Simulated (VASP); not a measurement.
VASP runs on CaGa2 (space group P6/mmm) share one base input (PBEsol GGA, plane waves, VASP's PBE PAW potentials (set 64)) and change the settings named in each case.

### INCAR
```
ALGO = Normal
EDIFF = 1E-6
ENCUT = 300
GGA = PS
ISIF = 2
ISMEAR = -1
LASPH = .TRUE.
LCHARG = .FALSE.
LMAXMIX = 4
LREAL = .FALSE.
LWAVE = .FALSE.
NELM = 100
PREC = Accurate
SIGMA = 0.1
SYSTEM = CaGa2
```

### KPOINTS
```
Automatic mesh
0
Gamma
7 7 6
0 0 0
```

File POSCAR:
```
CaGa2
1
    4.2388600000     0.0000000000     0.0000000000
   -2.1194300000     3.6709600000     0.0000000000
    0.0000000000     0.0000000000     4.4164100000
Ca Ga
1 2
Direct
  0.0000000000   0.0000000000   0.0000000000
  0.3333330000   0.6666670000   0.5000000000
  0.6666670000   0.3333330000   0.5000000000
```

POTCAR, in this order: Ca_sv Ga_d (PBE.64 set). Program: vasp_std.

| change | E(σ→0) (eV/atom) | pressure (GPa) | −TS (eV) |
|---|---|---|---|
| base run | -3.4495 | -1.15 | -0.0519 |
| GGA removed, POTCAR Ca_sv Ga_d (LDA.64 set) | -3.6682 | -3.36 | -0.0527 |
| GGA_COMPAT = .FALSE., LNONCOLLINEAR = .TRUE., LSORBIT = .TRUE., MAGMOM = 0.0 0.0 0.0 0.0 0.0 0.0 0.0 0.0 0.0, program vasp_ncl | -3.4548 | -1.21 | -0.0519 |
| KPOINTS 2×2×2 Γ-centred mesh | -3.0027 | -2.68 | -0.1154 |
 Energies of different potentials or functionals have different zeros.  At 300 eV the pressure can carry a Pulay error.

Left out are runs that ran out of time, are held back, or changed the cell or the kind of run, fixed moments of cells without a moment, rows past the twelfth, gaps on odd meshes, pressures of charged cells and columns that move by less than the noise.

The structure comes from a computed database's CaGa2 entry; how it stands against other phases isn't given here. The cell was not relaxed at this level.
